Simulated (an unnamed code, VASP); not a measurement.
# Cross-check of W (W wire along [111], 7 atoms a period) between VASP and the unnamed code, part 2 of 2

Wanted: the spread between two codes on one cell, functional and k mesh. Of the first pair: The structure shown is the start of the unnamed-code relaxation below; VASP solves that cell, so the two are compared at the walk's first step.

VASP 6.6.1 and the unnamed code.

So far: Set-up; the unnamed code: relaxation, PBE; VASP: single point, PBE, start cell, pair 1.

## 4. Differences

Known differences besides the potentials themselves: the data sets hold 98 valence electrons in the unnamed code (on its PAW soft_1 files) and 42 in VASP; the cutoff is 420 eV in the unnamed code and 520 eV in VASP. Total energies have different zeros and are not compared.

Forces (eV/Å; atoms numbered as in POSCAR):

```csv
atom,"unnamed code x, y, z","VASP x, y, z"
W1,"0.000, 0.000, 0.000","0.000, 0.000, 0.000"
W2,"1.589, 0.912, 0.527","1.775, 1.020, 0.554"
W3,"0.000, -1.851, 0.563","0.000, -2.067, 0.590"
W4,"-1.589, 0.912, 0.527","-1.775, 1.020, 0.554"
W5,"1.589, -0.912, -0.527","1.775, -1.020, -0.554"
W6,"0.000, 1.851, -0.563","0.000, 2.067, -0.590"
W7,"-1.589, -0.912, -0.527","-1.775, -1.020, -0.554"
```

The forces differ by 116 meV/Å r.m.s., which is 10.2 % of the r.m.s. force of 1.139 eV/Å (both taken over all components).

## 5. Other set-ups

Further runs change the set-up of one program: the unnamed code's method, potentials or start, or VASP's data sets, cutoff or form of LDA. The table gives that difference for each run.

| run | r.m.s. force difference (meV/Å) |
| --- | --- |
| as above | 116 |
| VASP with the data sets W_sv and a cutoff of 400 eV | 12 |

## 6. The unnamed code: relaxation, PBE

This run makes the geometry at which the two programs are then compared. The cell compared in this pair holds 362.33 Å³, against 370.99 Å³ for the pair before.

The structure compared here is the end of the unnamed-code relaxation.

This is the run of step 2 again, met here at its other cell.

## 7. VASP: single point, PBE, cell relaxed in part, pair 2

The same cell, functional, mesh and smearing now go to VASP, with its own data sets.

Input file INCAR:

```
SYSTEM = W
PREC = Accurate
ENCUT = 600
EDIFF = 1E-06
NELM = 120
ISMEAR = -1
SIGMA = 0.05
LREAL = .FALSE.
ALGO = Normal
GGA = PE
NBANDS = 28
LASPH = .TRUE.
LORBIT = 11
LWAVE = .FALSE.
LCHARG = .FALSE.
ISIF = 2
GGA_COMPAT = .FALSE.
KPAR = 2
```

Input file POSCAR:

```
W
1.0
   11.2830000000      0.0000000000      0.0000000000
    0.0000000000     11.9770000000      0.0000000000
    0.0000000000      0.0000000000      2.6812253455
W
7
Direct
    0.5000025260      0.4999828140      0.0000000000
    0.3093824454      0.3962736574      0.3645806508
    0.5000025260      0.7074728679      0.3652392533
    0.6906226066      0.3962736574      0.3645806508
    0.3093824454      0.6036919706      0.6354193492
    0.5000025260      0.2924927601      0.6347607467
    0.6906226066      0.6036919706      0.6354193492
```

Input file KPOINTS:

```
Automatic mesh
0
Gamma
1 1 30
0 0 0
```

The projector-augmented-wave data sets are W (PBE family, release 64).

Started as:

```
> mpirun -np 2 vasp_std
```

Numbers of over 12 decimals in the logs are rounded to 6 here.

What it wrote:

```text
[... set-up lines as in an earlier step ...]
 entering main loop
       N       E                     dE             d eps       ncg     rms          rms(c)
DAV:   1     0.216984636908E+03    0.21698E+03   -0.15748E+04   896   0.128E+03
DAV:   2    -0.488691453609E+02   -0.26585E+03   -0.25383E+03  1352   0.238E+02
DAV:   3    -0.822372468491E+02   -0.33368E+02   -0.32140E+02  1208   0.822E+01
DAV:   4    -0.842204833642E+02   -0.19832E+01   -0.19570E+01  1440   0.184E+01
[...]
DAV:  18    -0.775753463143E+02   -0.61351E-04   -0.31024E-05  1256   0.278E-02    0.394E-03
DAV:  19    -0.775753499345E+02   -0.36203E-05   -0.64164E-06   936   0.100E-02    0.235E-03
DAV:  20    -0.775753503310E+02   -0.39644E-06   -0.87694E-07   704   0.508E-03
   1 F= -.77575350E+02 E0= -.77528088E+02  d E =-.945252E-01
```

From OUTCAR (step 7):

```text
  Total       -2.5222125     -2.5142761     -2.4876736      0.0000000      0.0171331      0.0000000
  in kB      -11.1528614    -11.1177678    -11.0001351      0.0000000      0.0757599      0.0000000
  external PRESSURE =     -11.0902548 kB  Pullay stress =       0.0000000 kB

 POSITION                                       TOTAL-FORCE (eV/Angst)
 -----------------------------------------------------------------------------------
      5.64153      5.98829      0.00000         0.000000      0.000000     -0.000000
      3.49076      4.74617      0.97752         0.251617      0.148521      0.058336
      5.64153      8.47340      0.97929         0.000000     -0.305946      0.076678
      7.79229      4.74617      0.97752        -0.251617      0.148521      0.058336
      3.49076      7.23042      1.70370         0.251617     -0.148521     -0.058336
      5.64153      3.50319      1.70194         0.000000      0.305946     -0.076678
      7.79229      7.23042      1.70370        -0.251617     -0.148521     -0.058336
 -----------------------------------------------------------------------------------
    total drift:                               -0.013242      0.004123      0.000076

  FREE ENERGIE OF THE ION-ELECTRON SYSTEM (eV)
  ---------------------------------------------------
  free  energy   TOTEN  =       -77.5753503310 eV

  energy  without entropy=      -77.4808251507  energy(sigma->0) =      -77.52808774

[... 1 part as in an earlier step ...]

[... 2 further parts left out ...]
[key lines of the parts left out:]
E-fermi :  -0.4894
```

## 8. Differences

What differs besides the data sets and the points named for the pairs above, as far as they apply: the data sets hold 98 valence electrons in the unnamed code (on its PAW soft_1 files) and 42 in VASP; the cutoff is 420 eV in the unnamed code and 600 eV in VASP; the unnamed code's pressure holds a Pulay correction, VASP's none. Total energies have different zeros and are not compared.

The two programs side by side:

```csv
quantity,unnamed code,VASP,difference
pressure (GPa),-0.10,-1.11,+1.01
```

Forces (eV/Å; atoms numbered as in POSCAR):

```
atom         unnamed x, y, z            VASP x, y, z
  W1     0.000, 0.000, 0.000     0.000, 0.000, 0.000
  W2    -0.006, 0.001, 0.003     0.252, 0.149, 0.058
  W3    0.000, -0.008, 0.021    0.000, -0.306, 0.077
  W4     0.006, 0.001, 0.003    -0.252, 0.149, 0.058
  W5  -0.006, -0.001, -0.003   0.252, -0.149, -0.058
  W6    0.000, 0.008, -0.021    0.000, 0.306, -0.077
  W7   0.006, -0.001, -0.003  -0.252, -0.149, -0.058
```

The forces differ by 162 meV/Å r.m.s., where the r.m.s. force is 0.008 eV/Å in the unnamed code and 0.162 eV/Å in VASP: the atoms lie near their places of rest in the unnamed code, so a percentage would say little (all taken over all components).

## 9. Summary of results

```
r.m.s. force difference (single point, PBE, start cell, pair 1)           : 10 % of the r.m.s. force
r.m.s. force difference (single point, PBE, cell relaxed in part, pair 2) : 162 meV/Å
difference in pressure (single point, PBE, cell relaxed in part, pair 2)  : 1.0 GPa
```

In words: The r.m.s. force difference is 162 meV/Å (single point, PBE, cell relaxed in part, pair 2), beyond the 12 meV/Å picked in this series as the mark of a large difference. The data sets hold unlike numbers of valence electrons (98 in the unnamed code and 42 in VASP), so part of the differences may come from the potentials. Single point, PBE, start cell, pair 1, VASP with the data sets W_sv and a cutoff of 400 eV: r.m.s. force difference goes from 116 to 12 meV/Å. By the marks of this series, far apart in the single point, PBE, cell relaxed in part, pair 2 pair: the r.m.s. force difference, 162 meV/Å and the difference in pressure, 1.0 GPa. What causes the difference of the single point, PBE, cell relaxed in part, pair 2 pair stays open here. Such differences can come from data sets, numerical settings and the points named under the comparisons, not from the functional's error against experiment.

[Lines on the potential files, build, host, timing and source positions are cut from VASP's logs without a mark.]

[Logs are printed without paths, hosts, clocks, repeated set-up lines and the standing remarks that a program may print on its own settings, such as how far it seeks lower states.]

[Hosts, paths, dates, database ids (printed as entryN), source tags and the programs' standing remarks are cut or masked in the printed files.]

[VASP runs that did not converge can be left out without a line of their own.]
